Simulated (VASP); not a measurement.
The run below asks for LDA (Ceperley-Alder, Perdew-Zunger) with D2 dispersion, VASP's LDA PAW potentials (set 64) (plane waves; VASP).

The input files of a VASP run:

### INCAR
```
ALGO  =  Normal   # blocked Davidson
SYSTEM  =  C
NELM  =  100
IVDW  =  10
LWAVE  =  .FALSE.
ISIF  =  2   # forces and stress, cell fixed
ENCUT  =  400   # plane-wave cut-off (eV)
LCHARG  =  .FALSE.
ISMEAR  =  -1
LREAL  =  .FALSE.   # projection in real space or not
SIGMA  =  0.1   # width (eV)
EDIFF  =  1E-6   # SCF stop (eV)
PREC  =  Accurate
LASPH  =  .TRUE.
```

File KPOINTS:
```
Automatic
0
G
20 20 6
0.5 0.5 0.5
```

### POSCAR
```
C
7.803070
  0.3161947797   0.0000000000   0.0000000000
 -0.1580973899   0.2738327351   0.0000000000
  0.0000000000   0.0000000000   1.0000000000
C
4
Direct
  0.0000000000   0.0000000000   0.2500000000
  0.0000000000   0.0000000000   0.7500000000
  0.3333330000   0.6666670000   0.2500000000
  0.6666670000   0.3333330000   0.7500000000
```

POTCAR, in this order: C (LDA.64 set). Program: vasp_std.

The resulting files:

File stdout:
```
 POSCAR found type information on POSCAR C
 POSCAR found :  1 types and       4 ions
 Reading from existing POTCAR
 Reading from existing POTCAR

 -----------------------------------------------------------------------------
|                                                                             |
|     EEEEEEE  RRRRRR   RRRRRR   OOOOOOO  RRRRRR      ###     ###     ###     |
|     E        R     R  R     R  O     O  R     R     ###     ###     ###     |
|     E        R     R  R     R  O     O  R     R     ###     ###     ###     |
|     EEEEE    RRRRRR   RRRRRR   O     O  RRRRRR       #       #       #      |
|     E        R   R    R   R    O     O  R   R                               |
|     E        R    R   R    R   O     O  R    R      ###     ###     ###     |
|     EEEEEEE  R     R  R     R  OOOOOOO  R     R     ###     ###     ###     |
|                                                                             |
|     vdw_forces_G: ERROR unsupported xc-functional:                          |
|      please define parameter VDW_SR for this functional                     |
|                                                                             |
|       ---->  I REFUSE TO CONTINUE WITH THIS SICK JOB ... BYE!!! <----       |
|                                                                             |
 -----------------------------------------------------------------------------
```

VASP stops with an error: vdw_forces_G: ERROR unsupported xc-functional: please define parameter VDW_SR for this functional ----> I REFUSE TO CONTINUE WITH THIS SICK JOB ... BYE!!! <----

The stop comes before the first SCF step, so there is no energy, force or stress.

The structure comes from a computed database's C entry; how it stands against other phases isn't given here. The cell was not relaxed at this level. The run is one of a series of settings (IVDW = 10 against the base run), some of them coarse on purpose.
